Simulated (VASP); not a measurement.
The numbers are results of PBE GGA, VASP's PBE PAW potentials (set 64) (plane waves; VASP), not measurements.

A VASP calculation is set up with these files.

**INCAR**
```
ALGO=Normal
EDIFF=1E-6
ENCUT=300
GGA=PE
ISIF=2
ISMEAR=-1
LASPH=.TRUE.
LCHARG=.FALSE.
LMAXMIX=4
LREAL=.FALSE.
LWAVE=.FALSE.
NELM=100
PREC=Accurate
SIGMA=0.1
SYSTEM=Bi
```

### POSCAR
```
Bi
1
    4.4817500000     0.0000000000     0.0000000000
   -2.2408750000     3.8813100000     0.0000000000
    0.0000000000     0.0000000000    25.5038000000
Bi
6
Direct
  0.6666670000   0.3333330000   0.3136790000
  0.0000000000   0.0000000000   0.3763010000
  0.3333330000   0.6666670000   0.4686870000
  0.6666670000   0.3333330000   0.5313130000
  0.0000000000   0.0000000000   0.6236990000
  0.3333330000   0.6666670000   0.6863210000
```

**KPOINTS**
```
Automatic mesh
0
Gamma
3 3 1
0 0 0
```

POTCAR, in this order: Bi_d (PBE.64 set). Program: vasp_std.

The run wrote:

File OSZICAR:
```
       N       E                     dE             d eps       ncg     rms          rms(c)
DAV:   1     0.827394716113E+03    0.82739E+03   -0.36248E+04   428   0.110E+03
DAV:   2     0.497672607780E+02   -0.77763E+03   -0.76724E+03   358   0.379E+02
DAV:   3    -0.199957893813E+02   -0.69763E+02   -0.69267E+02   384   0.147E+02
DAV:   4    -0.227843960065E+02   -0.27886E+01   -0.27853E+01   402   0.293E+01
DAV:   5    -0.228649937703E+02   -0.80598E-01   -0.80595E-01   450   0.423E+00    0.216E+00
DAV:   6    -0.228017551980E+02    0.63239E-01   -0.14049E-01   458   0.414E+00    0.135E+00
DAV:   7    -0.227805074084E+02    0.21248E-01   -0.10074E-01   434   0.525E+00    0.471E-01
DAV:   8    -0.227777147012E+02    0.27927E-02   -0.72154E-02   392   0.184E+00    0.196E-01
DAV:   9    -0.227781823194E+02   -0.46762E-03   -0.85469E-03   388   0.658E-01    0.167E-01
DAV:  10    -0.227778918788E+02    0.29044E-03   -0.28695E-03   400   0.372E-01    0.333E-02
DAV:  11    -0.227778436538E+02    0.48225E-04   -0.65344E-04   362   0.254E-01    0.299E-02
DAV:  12    -0.227778049024E+02    0.38751E-04   -0.10956E-04   400   0.117E-01    0.166E-02
DAV:  13    -0.227778206606E+02   -0.15758E-04   -0.85955E-05   360   0.500E-02    0.106E-02
DAV:  14    -0.227779302698E+02   -0.10961E-03   -0.38296E-05   312   0.394E-02    0.681E-03
DAV:  15    -0.227779395013E+02   -0.92315E-05   -0.67157E-06   282   0.149E-02    0.617E-03
DAV:  16    -0.227779712123E+02   -0.31711E-04   -0.74847E-06   252   0.162E-02    0.167E-03
DAV:  17    -0.227779799891E+02   -0.87769E-05   -0.15144E-06   264   0.703E-03    0.253E-03
DAV:  18    -0.227780000744E+02   -0.20085E-04   -0.82607E-07   230   0.615E-03    0.810E-04
DAV:  19    -0.227780128083E+02   -0.12734E-04   -0.47548E-07   230   0.390E-03    0.128E-03
DAV:  20    -0.227780201048E+02   -0.72965E-05   -0.35953E-07   202   0.475E-03    0.657E-04
DAV:  21    -0.227780216852E+02   -0.15805E-05   -0.61699E-08   192   0.230E-03    0.207E-04
DAV:  22    -0.227780233650E+02   -0.16798E-05   -0.10706E-07   208   0.201E-03    0.217E-04
DAV:  23    -0.227780235574E+02   -0.19240E-06   -0.20264E-08   180   0.155E-03
   1 F= -.22778024E+02 E0= -.22749198E+02  d E =-.576514E-01
```

OUTCAR:
```
------------------------ aborting loop because EDIFF is reached ----------------------------------------
  FORCE on cell =-STRESS in cart. coord.  units (eV):
  Direction    XX          YY          ZZ          XY          YZ          ZX
  --------------------------------------------------------------------------------------
  Total        3.3775538      3.3775549      0.2822271      0.0000000     -0.0000000     -0.0000000
  in kB       12.1978140     12.1978180      1.0192445      0.0000000     -0.0000000     -0.0000000
  external PRESSURE =       8.4716255 kB  Pullay stress =       0.0000000 kB
  volume of cell :      443.64
      direct lattice vectors                 reciprocal lattice vectors
     4.481750000  0.000000000  0.000000000     0.223127127  0.128822485  0.000000000
    -2.240875000  3.881310000  0.000000000     0.000000000  0.257644970  0.000000000
     0.000000000  0.000000000 25.503800000     0.000000000  0.000000000  0.039209843
 POSITION                                       TOTAL-FORCE (eV/Angst)
 -----------------------------------------------------------------------------------
      2.24088      1.29377      8.00001        -0.000000      0.000000     -0.094610
      0.00000      0.00000      9.59711        -0.000000     -0.000000     -0.034337
     -0.00000      2.58754     11.95330        -0.000000      0.000000      0.096405
      2.24088      1.29377     13.55050         0.000000      0.000000     -0.096405
      0.00000      0.00000     15.90669        -0.000000      0.000000      0.034337
     -0.00000      2.58754     17.50379         0.000000     -0.000000      0.094610
 -----------------------------------------------------------------------------------
    total drift:                                0.000000      0.000000      0.000000
  FREE ENERGIE OF THE ION-ELECTRON SYSTEM (eV)
  ---------------------------------------------------
  free  energy   TOTEN  =       -22.7780235574 eV

  energy  without entropy=      -22.7203722028  energy(sigma->0) =      -22.74919788
```
(Selected blocks of OUTCAR.)

At this cut-off the stress carries a Pulay error, which pulls relaxed volumes low. The cell holds a wide vacuum, so values per volume refer to the whole cell.

The cell is a sheet with vacuum, built from a generated structure.
